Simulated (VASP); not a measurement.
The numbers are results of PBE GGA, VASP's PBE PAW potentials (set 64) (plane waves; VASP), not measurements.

A VASP calculation is set up with these files.

### KPOINTS
```
K-points
0
Gamma
  16 16 16
```

### POSCAR
```
Ag
1
    0.0000000000     1.9455423229     1.9455423229
    1.9455423229     0.0000000000     1.9455423229
    1.9455423229     1.9455423229     0.0000000000
Ag
1
Direct
  1.0000000000   0.0000000000   1.0000000000
```

**INCAR**
```
SYSTEM = Ag
PREC = Accurate
ENCUT = 500
EDIFF = 1E-6
NELM = 100
ALGO = Normal
LREAL = .FALSE.
LASPH = .TRUE.
ISMEAR = 1
SIGMA = 0.1
GGA = PE
LMAXMIX = 4
LWAVE = .FALSE.
LCHARG = .FALSE.
IBRION = 2
ISIF = 3
NSW = 40
EDIFFG = -0.02
PSTRESS = 300
```

POTCAR, in this order: Ag (PBE.64 set). Program: vasp_std.

Question: What does the run give for the energy per atom (σ→0) and band gap (on the k-mesh)?

Answer: 
* **energy per atom (σ→0)**: -2.483 eV/atom
* **band gap (on the k-mesh)**: none (metal, semimetal or under 0.01 eV)

OSZICAR:
```
...
DAV:   5    -0.277345802734E+01   -0.43123E-05   -0.43103E-05  2877   0.639E-02    0.797E+00
DAV:   6    -0.250565038763E+01    0.26781E+00   -0.10485E+00  2648   0.116E+01    0.480E+00
DAV:   7    -0.248770867919E+01    0.17942E-01   -0.31988E-02  2852   0.198E+00    0.238E+00
DAV:   8    -0.248332534699E+01    0.43833E-02   -0.93729E-04  2732   0.317E-01    0.123E-01
DAV:   9    -0.248333231063E+01   -0.69636E-05   -0.59577E-06  2927   0.271E-02    0.144E-02
DAV:  10    -0.248333831790E+01   -0.60073E-05   -0.30198E-06  2871   0.196E-02    0.681E-03
DAV:  11    -0.248333790949E+01    0.40841E-06   -0.77919E-08  1389   0.319E-03
   1 F= 0.27446177E+00 E0= 0.27455004E+00  d E =0.274462E+00
```

The compound is Ag in the fcc structure. It was relaxed first under an external pressure of 30 GPa. With PSTRESS set, F and E0 in the last OSZICAR line include the pV term, so they are enthalpies and lie above the energy.
